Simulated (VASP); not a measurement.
# Ca3ZrN3 (Pm-3m) in VASP: further runs

Runs on Ca3ZrN3. Level: PBE. Tasks: relaxation of cell and atoms.

Everything below comes from runs of VASP 6.6.1. Logs are shortened: lines on timing, memory, paths and dates and some standing lists are left out, and cuts for length are marked.

### Step 1. The structure

It takes space group Pm-3m (No. 221, cubic). The conventional cell has a = 4.985 Å, b = 4.985 Å, c = 4.985 Å, α = 90.00°, β = 90.00°, γ = 90.00°. Ca (site symmetry 4/mmm) has 2 Zr at 2.49 Å and 4 N at 2.49 Å as nearest neighbours. Around Zr (site symmetry m-3m) lie 6 Ca at 2.49 Å. N (site symmetry 4/mmm) has 4 Ca at 2.49 Å as nearest neighbours.

The cell was built by a generator and needn't be a form met in nature.

### Step 2. Relaxation of cell and atoms, PBE

Input file INCAR:

```
PREC = Normal
ENCUT = 520
EDIFF = 1E-4
ISMEAR = 0
SIGMA = 0.15
LREAL = F
LASPH = T
NELM = 60
ALGO = Fast
ISIF = 3
LWAVE = F
LCHARG = F
GGA = PE
IBRION = 2
NSW = 24
EDIFFG = -0.08
```

Input file KPOINTS:

```
regular mesh
0
Gamma
  3 3 3
```

Input file POSCAR:

```
Ca3ZrN3
1.0
    4.9846093000      0.0000000000      0.0000000000
    0.0000000000      4.9846093000      0.0000000000
    0.0000000000      0.0000000000      4.9846093000
Ca Zr N
3 1 3
Direct
    0.0000000000      0.5000000000      0.0000000000
    0.0000000000      0.0000000000      0.5000000000
    0.5000000000      0.0000000000      0.0000000000
    0.0000000000      0.0000000000      0.0000000000
    0.5000000000      0.5000000000      0.0000000000
    0.0000000000      0.5000000000      0.5000000000
    0.5000000000      0.0000000000      0.5000000000
```

Potentials or basis: VASP PAW PBE potentials, release 64 (Ca_sv, Zr_sv, N).

Launch:

```
$ cat potpaw_PBE.64/Ca_sv/POTCAR potpaw_PBE.64/Zr_sv/POTCAR potpaw_PBE.64/N/POTCAR > POTCAR
$ mpirun -np 1 vasp_std > vasp.out
```

OUTCAR:

```text
PREC = Normal
   ENCUT = 520
   EDIFF = 1E-4
   ISMEAR = 0
   LREAL = F
   LASPH = T
   NELM = 60
   ISIF = 3
   GGA = PE
   IBRION = 2
   NSW = 24
   EDIFFG = -0.08

 ion  position               nearest neighbor table
   1  0.000  0.500  0.000-   4 2.49   4 2.49
   2  0.000  0.000  0.500-   4 2.49   4 2.49
   3  0.500  0.000  0.000-   4 2.49   4 2.49
   4  0.000  0.000  0.000-   1 2.49   2 2.49   3 2.49   2 2.49   1 2.49   3 2.49
   5  0.500  0.500  0.000-
   6  0.000  0.500  0.500-
   7  0.500  0.000  0.500-

  LATTYP: Found a simple cubic cell.
 ALAT       =     4.9846093000

  Lattice vectors:

 A1 = (   4.9846093000,   0.0000000000,   0.0000000000)
 A2 = (   0.0000000000,   4.9846093000,   0.0000000000)
 A3 = (   0.0000000000,   0.0000000000,   4.9846093000)

Analysis of symmetry for initial positions (statically):
=====================================================================
 Subroutine PRICEL returns:
 Original cell was already a primitive cell.

 Routine SETGRP: Setting up the symmetry group for a
 simple cubic supercell.

 Subroutine GETGRP returns: Found 48 space group operations
 (whereof 48 operations were pure point group operations)
 out of a pool of 48 trial point group operations.

The static configuration has the point symmetry O_h .

Analysis of symmetry for dynamics (positions and initial velocities):
=====================================================================
 Subroutine PRICEL returns:
 Original cell was already a primitive cell.

 Routine SETGRP: Setting up the symmetry group for a
 simple cubic supercell.

 Subroutine GETGRP returns: Found 48 space group operations
 (whereof 48 operations were pure point group operations)
 out of a pool of 48 trial point group operations.

The dynamic configuration has the point symmetry O_h .

 Subroutine INISYM returns: Found 48 space group operations
 (whereof 48 operations are pure point group operations),
 and found     1 'primitive' translations

----------------------------------------------------------------------------------------

                                     Primitive cell

  volume of cell :     123.8492

  direct lattice vectors                    reciprocal lattice vectors
     4.984609300  0.000000000  0.000000000     0.200617529  0.000000000  0.000000000
     0.000000000  4.984609300  0.000000000     0.000000000  0.200617529  0.000000000
     0.000000000  0.000000000  4.984609300     0.000000000  0.000000000  0.200617529
[... 65 lines left out ...]
   ISTART =      0    job   : 0-new  1-cont  2-samecut
   ICHARG =      2    charge: 1-file 2-atom 10-const
   ISPIN  =      1    spin polarized calculation?
   LNONCOLLINEAR =      F non collinear calculations
   LSORBIT =      F    spin-orbit coupling
   LASPH  =      T    aspherical Exc in radial PAW
   ENCUT  =  520.0 eV  38.22 Ry    6.18 a.u.   9.27  9.27  9.27*2*pi/ulx,y,z
   NELM   =     60;   NELMIN=  2; NELMDL= -5     # of ELM steps
   EDIFF  = 0.1E-03   stopping-criterion for ELM
   LREAL  =      F    real-space projection
   EDIFFG = -.8E-01   stopping-criterion for IOM
   NSW    =     24    number of steps for IOM
   IBRION =      2    ionic relax: 0-MD 1-quasi-New 2-CG
   NFREE  =      1    steps in history (QN), initial steepest desc. (CG)
   ISIF   =      3    stress and relaxation
   ISYM   =      2    0-nonsym 1-usesym 2-fastsym
   POTIM  = 0.5000    time-step for ionic-motion
   TEBEG  =    0.0;   TEEND  =   0.0 temperature during run
   PSTRESS=    0.0 pullay stress
   NELECT =      57.0000    total number of electrons
   NUPDOWN=      -1.0000    fix difference up-down
   EMIN   =  10.00;   EMAX   =-10.00  energy-range for DOS
   EFERMI =   0.00;   METHOD = LEGACY
   ISMEAR =     0;   SIGMA  =   0.15  broadening in eV -4-tet -1-fermi 0-gaus
   EFERMI_NEDOS =   21; number of points for ismear=-14 and -15
   IALGO  =     68    algorithm
   IMIX   =      4    mixing-type and parameters
     AMIX     =   0.40;   BMIX     =  1.00
     AMIX_MAG =   1.60;   BMIX_MAG =  1.00
  volume/ion in A,a.u.               =      17.69       119.40
  Fermi-wavevector in a.u.,A,eV,Ry     =   1.263966  2.388549 21.736798  1.597610
  Thomas-Fermi vector in A             =   2.397295
   LORBIT       =      0    0 simple, 1 ext, 2 COOP (PROOUT), +10 PAW based schemes
   GGA     = PE    functional components
   LHFCALC =     F    Hartree Fock is set to
   AEXX    =    0.0000 exact exchange contribution
   IVDW    =     0    specifies the selected vdW correction
   LEPSILON=     F    determine dielectric tensor
   LRPA    =     F    only Hartree local field effects (RPA)
 conjugate gradient relaxation of ions
 non-spin polarized calculation
 RMM-DIIS sequential band-by-band and
 Gauss-broadening in eV      SIGMA  =   0.15
  energy-cutoff  :      520.00
  volume of cell :      123.85
 maximum number of plane-waves:      3354
   NGX = 19   NGY = 19   NGZ = 19

--------------------------------------- Ionic step        1  -------------------------------------------

 number of electron      56.9999963 magnetization

 Free energy of the ion-electron system (eV)
  ---------------------------------------------------
  ext. energy  EPLUGINS =         0.00000000
  ---------------------------------------------------
  free energy    TOTEN  =       -26.65042340 eV

  energy without entropy =      -26.53392987  energy(sigma->0) =      -26.59217664

------------------------ aborting loop because EDIFF is reached ----------------------------------------

  FORCE on cell =-STRESS in cart. coord.  units (eV):
  Direction    XX          YY          ZZ          XY          YZ          ZX
  --------------------------------------------------------------------------------------
  -------------------------------------------------------------------------------------
  Total        5.3951483      5.3951483      5.3951483     -0.0000000      0.0000000      0.0000000
  in kB       69.7944033     69.7944033     69.7944033     -0.0000000      0.0000000      0.0000000
  external PRESSURE =      69.7944033 kB  Pullay stress =       0.0000000 kB
[... 69 lines left out ...]
--------------------------------------- Ionic step        3  -------------------------------------------

 number of electron      56.9999934 magnetization

 Free energy of the ion-electron system (eV)
  ---------------------------------------------------
  ext. energy  EPLUGINS =         0.00000000
  ---------------------------------------------------
  free energy    TOTEN  =       -26.97142449 eV

  energy without entropy =      -26.83597603  energy(sigma->0) =      -26.90370026

 E-fermi :   2.5949     XC(G=0):  -9.3174

 val. band max:        2.5172515552   @ k =   0.3333   0.0000   0.0000
 cond. band min:       2.6335944965   @ k =   0.3333   0.3333   0.3333
 fundamental gap:      0.1163429413
 Fermi energy:         2.5948507886

 k-point     1 :       0.0000    0.0000    0.0000
  band No.  band energies     occupation
      1     -46.5994      2.00000
      2     -37.0367      2.00000
      3     -37.0246      2.00000
      4     -37.0246      2.00000
      5     -25.0327      2.00000
      6     -25.0327      2.00000
[... 171 lines left out ...]
  FREE ENERGIE OF THE ION-ELECTRON SYSTEM (eV)
  ---------------------------------------------------
  free  energy   TOTEN  =       -26.9714244909 eV

  energy  without entropy=      -26.8359760317  energy(sigma->0) =      -26.90370026

 reached required accuracy - stopping structural energy minimisation
```

It took 23 s on 1 thread of Intel Xeon 6975P-C (Granite Rapids), shared host; peak memory 0.16 GiB.

What came out:

```yaml
Free_energy: -26.9714 eV
Relaxed_volume: 20.15 Å³/atom
Relaxed_cell: a = 5.206 Å, b = 5.206 Å, c = 5.206 Å, α = 90.00°, β = 90.00°, γ = 90.00°
Space_group_after_relaxing_to_0.05_Å: Pm-3m (No. 221)
Energy_gained_by_relaxing: 45.9 meV/atom
Ionic_steps: 3
Pressure_after_relaxing: -0.1 GPa
Band_gap_on_the_k_mesh: none (metal or under the smearing width)
```

Step by step:
```tsv
step	energy change (eV)	largest force (eV/Å)	pressure (GPa)	volume (Å³)
1	0.0000	0.0000	6.98	123.85
2	-0.3162	0.0000	0.76	138.18
3	-0.3210	0.0000	-0.11	141.06
```

Final structure:
```xyz
7
Lattice="5.2056 0.0000 0.0000 0.0000 5.2056 0.0000 0.0000 0.0000 5.2056" Properties=species:S:1:pos:R:3 pbc="T T T"
Ca    0.0000    2.6028    0.0000
Ca    0.0000    0.0000    2.6028
Ca    2.6028    0.0000    0.0000
Zr    0.0000    0.0000    0.0000
N     2.6028    2.6028    0.0000
N     0.0000    2.6028    2.6028
N     2.6028    0.0000    2.6028
```

Caveat: the k mesh is coarse (spacing up to 0.42 Å⁻¹), so the values aren't converged; the relaxation stopped at a loose force limit of 0.08 eV/Å, so its end isn't a converged minimum.

### Step 3. Relaxation of cell and atoms, PBE

This run uses another cell than the first one, of 16.91 Å³/atom, 0.956 times its volume.

INCAR is that of step 2.

Input file KPOINTS:

```
regular mesh
0
Gamma
  3 3 4
```

Input file POSCAR:

```
Ca3ZrN3
1.0
    5.7194122200      0.0000000000      0.0000000000
   -2.8597061100      4.9531562800      0.0000000000
    0.0000000000      0.0000000000      4.1795313200
Ca Zr N
3 1 3
Direct
    0.5000000000      0.0000000000      0.0000000000
    0.0000000000      0.5000000000      0.0000000000
    0.5000000000      0.5000000000      0.0000000000
    0.0000000000      0.0000000000      0.0000000000
    0.5000000000      0.0000000000      0.5000000000
    0.0000000000      0.5000000000      0.5000000000
    0.5000000000      0.5000000000      0.5000000000
```

Potentials or basis: VASP PAW PBE potentials, release 64 (Ca_sv, Zr_sv, N).

Launch:

```
$ cat potpaw_PBE.64/Ca_sv/POTCAR potpaw_PBE.64/Zr_sv/POTCAR potpaw_PBE.64/N/POTCAR > POTCAR
$ mpirun -np 1 vasp_std > vasp.out
```

Run time: 2.1 min. Hardware: 1 thread of Intel Xeon 6975P-C (Granite Rapids), shared host; peak memory 0.18 GiB.

Results (log left out):

```
Free energy                            : -27.5157 eV
Relaxed volume                         : 25.58 Å³/atom
Relaxed cell                           : a = 7.002 Å, b = 7.002 Å, c = 4.216 Å, α = 90.00°, β = 90.00°, γ = 120.00°
Space group after relaxing (to 0.05 Å) : P6/mmm (No. 191)
Energy gained by relaxing              : 420.7 meV/atom
Ionic steps                            : 9
Pressure after relaxing                : -0.3 GPa
Band gap on the k mesh                 : none (metal or under the smearing width)
```

Stress tensor (GPa, compression positive):
```
-0.32  0.00  0.00
 0.00 -0.32  0.00
 0.00  0.00 -0.19
```

The path:
| step | energy change (eV) | largest force (eV/Å) | pressure (GPa) | volume (Å³) |
| --- | --- | --- | --- | --- |
| 1 | 0.0000 | 0.0000 | 20.90 | 118.40 |
| 2 | -2.1420 | 0.0000 | -0.71 | 160.39 |
| 3 | -2.1441 | 0.0000 | 0.43 | 157.41 |
| 4 | -2.8283 | 0.0000 | 0.27 | 169.57 |
| 5 | -2.9149 | 0.0000 | 0.08 | 173.33 |
| 6 | -2.9334 | 0.0000 | -0.29 | 180.59 |
| 7 | -2.9439 | 0.0000 | -0.26 | 177.09 |
| 8 | -2.9452 | 0.0000 | -0.25 | 177.46 |
| 9 | -2.9451 | 0.0000 | -0.28 | 179.03 |

Final structure:
```yaml
crystal:
  lattice:
    - [7.00243, 0.00000, 0.00000]
    - [-3.50121, 6.06428, 0.00000]
    - [0.00000, 0.00000, 4.21607]
  atoms:
    - { symbol: Ca, position: [0.50000, 0.00000, 0.00000] }
    - { symbol: Ca, position: [0.00000, 0.50000, 0.00000] }
    - { symbol: Ca, position: [0.50000, 0.50000, 0.00000] }
    - { symbol: Zr, position: [0.00000, 0.00000, 0.00000] }
    - { symbol: N, position: [0.50000, 0.00000, 0.50000] }
    - { symbol: N, position: [0.00000, 0.50000, 0.50000] }
    - { symbol: N, position: [0.50000, 0.50000, 0.50000] }
```

Levels at points of the mesh, in eV from the Fermi level:
| k point | band 27 | band 28 | band 29 | band 30 | band 31 | band 32 |
| --- | --- | --- | --- | --- | --- | --- |
| (0.00, 0.00, 0.00) | 0.09 | 0.10 | 0.38 | 0.38 | 0.42 | 0.42 |
| (0.00, 0.00, 0.50) | -0.49 | -0.23 | -0.23 | -0.17 | -0.17 | 0.91 |

Caveat: the k mesh is coarse (spacing up to 0.42 Å⁻¹), so the values aren't converged; the volume moved by over 15 % at a fixed basis, so the end points are rough; the relaxation stopped at a loose force limit of 0.08 eV/Å, so its end isn't a converged minimum.

[end of part 1 of 2]
